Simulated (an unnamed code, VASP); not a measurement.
**Cross-check of AgCl between VASP and the unnamed code**

Wanted: the spread between two codes on one cell, functional and k mesh. The cell is taken from a series of runs on this material, whose earlier steps may have relaxed, scaled, displaced or heated it; both programs get it as it stands.

Main program and level: unnamed code; plane waves, with VASP 6.6.1 beside it; LDA.

### Step 1. The structure

The cell holds 8 atoms: 4 Ag and 4 Cl. Its edges and angles: a = 3.795 Å, b = 7.165 Å, c = 31.139 Å, α = 90.0°, β = 90.0°, γ = 90.0°. It derives from AgCl. Vacuum lies along c.

Coordinates:

```xyz
8
Lattice="2.6836 2.6836 0.0000 -5.0661 5.0661 0.0000 0.0000 0.0000 31.1389" Properties=species:S:1:pos:R:3
Ag    0.1662    0.4040    7.1334
Ag   -0.2535    5.0504    7.1334
Ag    0.4793    2.7745    8.6416
Ag   -2.6240    4.7374    8.6416
Cl   -0.6096    2.5453    6.2023
Cl   -2.3948    5.8263    6.2023
Cl   -1.8482    2.5961    9.5727
Cl   -2.4455    7.0648    9.5727
```

### Step 2. VASP: zone-centre phonons, LDA

Second derivatives magnify differences that forces hide, and they need a tight electronic threshold.

Lines of VASP's logs that name or quote its potential files are left out.

INCAR reads:

```
SYSTEM = AgCl
PREC = Accurate
ENCUT = 500
EDIFF = 1E-08
NELM = 120
ISMEAR = 0
SIGMA = 0.01
LREAL = .FALSE.
ALGO = Normal
GGA = PW92
NBANDS = 44
LASPH = .TRUE.
LORBIT = 11
LWAVE = .FALSE.
LCHARG = .FALSE.
ISIF = 2
IBRION = 8
LEPSILON = .TRUE.
GGA_COMPAT = .FALSE.
EFERMI = MIDGAP
NELMDL = -8
KPAR = 2
```

POSCAR reads:

```
AgCl
1.0
    2.6835720049      2.6835720049      0.0000000000
   -5.0661185101      5.0661185101      0.0000000000
    0.0000000000      0.0000000000     31.1388671130
Ag Cl
4 4
Direct
    0.1062431911      0.0234690764      0.2290836681
    0.8937568089      0.5234690764      0.2290836681
    0.6062431911      0.2265309236      0.2775179351
    0.3937568089      0.7265309236      0.2775179351
    0.3606572369      0.3113772733      0.1991807103
    0.6393427631      0.8113772733      0.1991807103
    0.1393427631      0.4386227267      0.3074208929
    0.8606572369      0.9386227267      0.3074208929
```

KPOINTS reads:

```
Automatic mesh
0
Gamma
6 4 1
0 0 0
```

The projector-augmented-wave data sets are Ag and Cl (LDA family, release 64).

On the command line:

```bash
mpirun -np 2 vasp_std
```

Numbers of over 12 decimals in the logs are rounded to 6 here.

Output:

```text
[banner, memory and clock lines left out]
running    2 mpi-ranks, on    1 nodes
 distrk:  each k-point on    1 cores,    2 groups
 distr:  one band on    1 cores,    1 groups

 POSCAR found type information on POSCAR AgCl
 POSCAR found :  2 types and       8 ions
|                                                                             |
|               ----> ADVICE to this user running VASP <----                  |
|                                                                             |
|     You enforced a specific xc type in the INCAR file but a different       |
|     [... a line on the potential file left out ...]
|     I HOPE YOU KNOW WHAT YOU ARE DOING!                                     |
|                                                                             |

 LDA part: xc-table for (Slater(with rela. corr.)+PW92), standard interpolation
 POSCAR, INCAR and KPOINTS ok, starting setup
 FFT: planning ... GRIDC
 FFT: planning ... GRID_SOFT
 FFT: planning ... GRID
 WAVECAR not read
 entering main loop
       N       E                     dE             d eps       ncg     rms          rms(c)
DAV:   1     0.607590746260E+03    0.60759E+03   -0.24407E+04  1056   0.117E+03
DAV:   2     0.616894282122E+02   -0.54590E+03   -0.52919E+03  1532   0.243E+02
DAV:   3    -0.246238680373E+02   -0.86313E+02   -0.85351E+02  1208   0.965E+01
DAV:   4    -0.277899950023E+02   -0.31661E+01   -0.31505E+01  1220   0.225E+01
DAV:   5    -0.278580495546E+02   -0.68055E-01   -0.67976E-01  1284   0.340E+00
DAV:   6    -0.278604308529E+02   -0.23813E-02   -0.23809E-02  1232   0.665E-01
DAV:   7    -0.278605490693E+02   -0.11822E-03   -0.11821E-03  1308   0.145E-01
DAV:   8    -0.278605541013E+02   -0.50321E-05   -0.50316E-05  1240   0.300E-02    0.161E+01
DAV:   9    -0.267261740647E+02    0.11344E+01   -0.39151E+00  1308   0.170E+01    0.117E+01
DAV:  10    -0.267605075811E+02   -0.34334E-01   -0.13988E+00  1112   0.495E+00    0.348E+00
DAV:  11    -0.267255735717E+02    0.34934E-01   -0.90940E-02  1240   0.199E+00    0.761E-01
DAV:  12    -0.267247655565E+02    0.80802E-03   -0.36337E-02  1200   0.117E+00    0.237E-01
DAV:  13    -0.267247562941E+02    0.92623E-05   -0.10641E-03  1244   0.239E-01    0.829E-02
DAV:  14    -0.267248191270E+02   -0.62833E-04   -0.76918E-05  1140   0.527E-02    0.353E-02
[...]
DAV:  22    -0.267250754471E+02   -0.19958E-05   -0.23571E-08   948   0.614E-04    0.218E-04
DAV:  23    -0.267250769743E+02   -0.15272E-05   -0.17794E-08   868   0.439E-04    0.210E-04
DAV:  24    -0.267250775412E+02   -0.56691E-06   -0.15194E-09   840   0.283E-04    0.149E-04
DAV:  25    -0.267250777029E+02   -0.16167E-06    0.44233E-09   800   0.115E-04    0.568E-05
DAV:  26    -0.267250778938E+02   -0.19097E-06    0.35621E-09   764   0.118E-04    0.690E-05
DAV:  27    -0.267250779167E+02   -0.22890E-07    0.51886E-09   792   0.601E-05    0.132E-05
DAV:  28    -0.267250779467E+02   -0.29985E-07    0.52635E-09   744   0.377E-05    0.176E-05
DAV:  29    -0.267250779483E+02   -0.15661E-08    0.54859E-09   720   0.211E-05
   1 F= -.26725078E+02 E0= -.26725078E+02  d E =0.000000E+00
 Linear response reoptimize wavefunctions to high precision
DAV:   1    -0.267250779529E+02   -0.45811E-08    0.53719E-09   668   0.157E-05
DAV:   2    -0.267250779528E+02    0.29104E-10    0.53632E-09   676   0.488E-06
DAV:   3    -0.267250779529E+02   -0.87311E-10    0.53099E-09   620   0.203E-06
 Linear response G [H, r] |phi>, progress :
  Direction:   1
       N       E                     dE             d eps       ncg     rms
RMM:   1    -0.352695558311E+03   -0.35270E+03   -0.43685E+02  2809   0.993E+01
RMM:   2    -0.284683574417E+03    0.68012E+02   -0.26671E+01  1711   0.241E+01
RMM:   3    -0.285121275829E+03   -0.43770E+00   -0.99866E-01  1713   0.405E+00
RMM:   4    -0.285152092320E+03   -0.30816E-01   -0.46158E-02  1775   0.798E-01
RMM:   5    -0.285153477730E+03   -0.13854E-02   -0.29774E-03  1818   0.178E-01
RMM:   6    -0.285153579752E+03   -0.10202E-03   -0.20652E-04  1842   0.410E-02
RMM:   7    -0.285153587660E+03   -0.79073E-05   -0.15983E-05  1829   0.105E-02
RMM:   8    -0.285153588183E+03   -0.52353E-06   -0.46686E-07  1858   0.298E-03
[...]
Degree of freedom:   1/  6
       N       E                     dE             d eps       ncg     rms          rms(c)
RMM:   1    -0.308388028944E+00   -0.30839E+00   -0.22902E-01  1960   0.253E+00
RMM:   2    -0.302752492091E+00    0.56355E-02   -0.27454E-03  1852   0.275E-01    0.921E-02
RMM:   3    -0.302724052403E+00    0.28440E-04   -0.60108E-05  1969   0.431E-02    0.583E-02
RMM:   4    -0.302729426731E+00   -0.53743E-05   -0.16073E-05  2028   0.274E-02    0.923E-03
RMM:   5    -0.302732251559E+00   -0.28248E-05   -0.16707E-06  2062   0.519E-03    0.280E-03
RMM:   6    -0.302728656454E+00    0.35951E-05   -0.28046E-06  2073   0.240E-03    0.123E-03
RMM:   7    -0.302725732848E+00    0.29236E-05   -0.68216E-07  2058   0.105E-03    0.351E-04
RMM:   8    -0.302724910017E+00    0.82283E-06    0.46198E-08  2056   0.314E-04    0.143E-04
RMM:   9    -0.302724744508E+00    0.16551E-06   -0.15418E-08  2038   0.198E-04    0.630E-05
RMM:  10    -0.302724932842E+00   -0.18833E-06    0.34597E-09  2139   0.157E-04    0.243E-05
RMM:  11    -0.302724972302E+00   -0.39460E-07   -0.95085E-09  2119   0.649E-05    0.125E-05
[...]
RMM:   6    -0.312110308536E+00    0.12940E-05    0.56643E-09  2047   0.334E-03    0.176E-03
RMM:   7    -0.312109068895E+00    0.12396E-05    0.49175E-08  2052   0.149E-03    0.546E-04
RMM:   8    -0.312108615247E+00    0.45365E-06   -0.10313E-07  2032   0.576E-04    0.294E-04
RMM:   9    -0.312108789344E+00   -0.17410E-06   -0.96676E-08  2104   0.597E-04    0.168E-04
RMM:  10    -0.312109372995E+00   -0.58365E-06   -0.15912E-08  2131   0.417E-04    0.628E-05
RMM:  11    -0.312109507605E+00   -0.13461E-06   -0.15732E-08  2118   0.200E-04    0.400E-05
RMM:  12    -0.312109520348E+00   -0.12743E-07   -0.22207E-08  2156   0.168E-04    0.203E-05
RMM:  13    -0.312109502107E+00    0.18240E-07   -0.80299E-08  2168   0.813E-05    0.111E-05
RMM:  14    -0.312109501736E+00    0.37112E-09   -0.12579E-07  2187   0.629E-05    0.609E-06
RMM:  15    -0.312109507001E+00   -0.52649E-08   -0.87327E-08  2195   0.422E-05    0.383E-06
 first order change of Fermi-energy  -0.22562E+00
 force on displaced ion       1 direction 3 :   0.167   0.585  -2.640
 Born effective charge ion    1 direction 3 :  -0.113  -0.152   0.248
 Linear response progress:
  Degree of freedom:   4/  6
       N       E                     dE             d eps       ncg     rms          rms(c)
RMM:   1    -0.189498924439E+00   -0.18950E+00    0.34641E-02  2990   0.192E+00
RMM:   2    -0.187107170756E+00    0.23918E-02   -0.31781E-03  1921   0.254E-01    0.153E-01
RMM:   3    -0.187178726397E+00   -0.71556E-04   -0.12758E-04  1939   0.500E-02    0.849E-02
RMM:   4    -0.187294031180E+00   -0.11530E-03   -0.58536E-05  2058   0.267E-02    0.108E-02
RMM:   5    -0.187281045965E+00    0.12985E-04   -0.25486E-06  2075   0.582E-03    0.473E-03
RMM:   6    -0.187269724858E+00    0.11321E-04   -0.53818E-07  2087   0.310E-03    0.151E-03
RMM:   7    -0.187273921363E+00   -0.41965E-05   -0.10367E-07  2071   0.104E-03    0.478E-04
RMM:   8    -0.187274588427E+00   -0.66706E-06   -0.36125E-08  2068   0.311E-04    0.112E-04
RMM:   9    -0.187274359585E+00    0.22884E-06   -0.22152E-08  2074   0.113E-04    0.548E-05
RMM:  10    -0.187274343680E+00    0.15905E-07   -0.24361E-08  2118   0.110E-04    0.268E-05
RMM:  11    -0.187274399304E+00   -0.55624E-07   -0.36680E-08  2132   0.740E-05    0.170E-05
RMM:  12    -0.187274372097E+00    0.27207E-07    0.52661E-08  2185   0.779E-05    0.652E-06
RMM:  13    -0.187274393142E+00   -0.21045E-07    0.28792E-08  2210   0.436E-05    0.383E-06
RMM:  14    -0.187274382481E+00    0.10661E-07    0.98150E-08  2241   0.332E-05    0.261E-06
RMM:  15    -0.187274378770E+00    0.37114E-08    0.43598E-08  2266   0.330E-05    0.164E-06
 first order change of Fermi-energy   0.16219E+00
 force on displaced ion       5 direction 1 :  -3.473   1.294   0.158
 Born effective charge ion    5 direction 1 :  -1.190  -0.063  -0.007
 Linear response progress:
  Degree of freedom:   5/  6
       N       E                     dE             d eps       ncg     rms          rms(c)
RMM:   1    -0.189798841363E+00   -0.18980E+00    0.39344E-02  2964   0.191E+00
RMM:   2    -0.187028523179E+00    0.27703E-02   -0.32787E-03  1926   0.263E-01    0.172E-01
RMM:   3    -0.187110014935E+00   -0.81492E-04   -0.13964E-04  1952   0.550E-02    0.988E-02
RMM:   4    -0.187234543442E+00   -0.12453E-03   -0.65829E-05  2049   0.279E-02    0.113E-02
RMM:   5    -0.187220473686E+00    0.14070E-04   -0.26528E-06  2074   0.685E-03    0.582E-03
RMM:   6    -0.187205381084E+00    0.15093E-04   -0.20404E-06  2068   0.406E-03    0.149E-03
RMM:   7    -0.187210591682E+00   -0.52106E-05    0.44482E-08  2044   0.128E-03    0.452E-04
RMM:   8    -0.187211246731E+00   -0.65505E-06    0.27784E-08  2085   0.348E-04    0.119E-04
RMM:   9    -0.187211122282E+00    0.12445E-06   -0.17915E-10  2089   0.969E-05    0.538E-05
RMM:  10    -0.187211061128E+00    0.61154E-07    0.67580E-09  2092   0.837E-05    0.224E-05
RMM:  11    -0.187211110780E+00   -0.49652E-07   -0.20000E-08  2123   0.433E-05    0.126E-05
RMM:  12    -0.187211083574E+00    0.27206E-07   -0.64199E-09  2143   0.564E-05    0.554E-06
RMM:  13    -0.187211111896E+00   -0.28321E-07   -0.31287E-08  2204   0.354E-05    0.309E-06
RMM:  14    -0.187211100316E+00    0.11580E-07   -0.15987E-08  2213   0.251E-05    0.130E-06
RMM:  15    -0.187211095982E+00    0.43337E-08   -0.75142E-08  1985   0.196E-05    0.823E-07
 first order change of Fermi-energy  -0.25108E+00
 force on displaced ion       5 direction 2 :   1.298  -3.973   0.873
 Born effective charge ion    5 direction 2 :   0.089  -1.300   0.015
 Linear response progress:
  Degree of freedom:   6/  6
       N       E                     dE             d eps       ncg     rms          rms(c)
RMM:   1    -0.207809159035E+00   -0.20781E+00    0.22815E-02  2945   0.188E+00
RMM:   2    -0.205123828944E+00    0.26853E-02   -0.34187E-03  1925   0.259E-01    0.168E-01
RMM:   3    -0.205102028105E+00    0.21801E-04   -0.19119E-04  1986   0.564E-02    0.896E-02
RMM:   4    -0.205160601647E+00   -0.58574E-04   -0.65176E-05  2069   0.229E-02    0.201E-02
RMM:   5    -0.205161826013E+00   -0.12244E-05   -0.70654E-06  2071   0.701E-03    0.600E-03
RMM:   6    -0.205147141938E+00    0.14684E-04    0.12453E-06  2039   0.259E-03    0.205E-03
RMM:   7    -0.205146272808E+00    0.86913E-06    0.55024E-08  2068   0.106E-03    0.476E-04
RMM:   8    -0.205147150473E+00   -0.87767E-06   -0.40234E-07  2071   0.562E-04    0.309E-04
RMM:   9    -0.205146228505E+00    0.92197E-06   -0.35586E-07  2090   0.625E-04    0.168E-04
RMM:  10    -0.205145341771E+00    0.88673E-06   -0.14738E-07  2150   0.472E-04    0.688E-05
RMM:  11    -0.205145138325E+00    0.20345E-06   -0.14787E-07  2120   0.215E-04    0.434E-05
RMM:  12    -0.205145095009E+00    0.43316E-07   -0.31343E-08  2189   0.189E-04    0.206E-05
RMM:  13    -0.205145011035E+00    0.83974E-07   -0.91507E-08  2182   0.950E-05    0.127E-05
RMM:  14    -0.205144945262E+00    0.65773E-07    0.69689E-09  2233   0.948E-05    0.734E-06
RMM:  15    -0.205144926594E+00    0.18669E-07   -0.77804E-08  2226   0.563E-05    0.408E-06
RMM:  16    -0.205144903577E+00    0.23016E-07   -0.20841E-08  2249   0.460E-05    0.243E-06
RMM:  17    -0.205144897308E+00    0.62693E-08   -0.41690E-09  2154   0.311E-05    0.148E-06
 first order change of Fermi-energy   0.59436E+00
 force on displaced ion       5 direction 3 :   0.167   0.881  -3.751
 Born effective charge ion    5 direction 3 :  -0.114  -0.075  -0.248
 Born effective charges drift removed
 Linear response finished
```

[end of part 1 of 3]

[Lines on the potential files, build, host, timing and source positions are cut from VASP's logs without a mark.]

[Logs are printed without paths, hosts, clocks, repeated set-up lines and the standing remarks that a program may print on its own settings, such as how far it seeks lower states.]

[Hosts, paths, dates, database ids (printed as entryN), source tags and the programs' standing remarks are cut or masked in the printed files.]

[VASP runs that did not converge can be left out without a line of their own.]
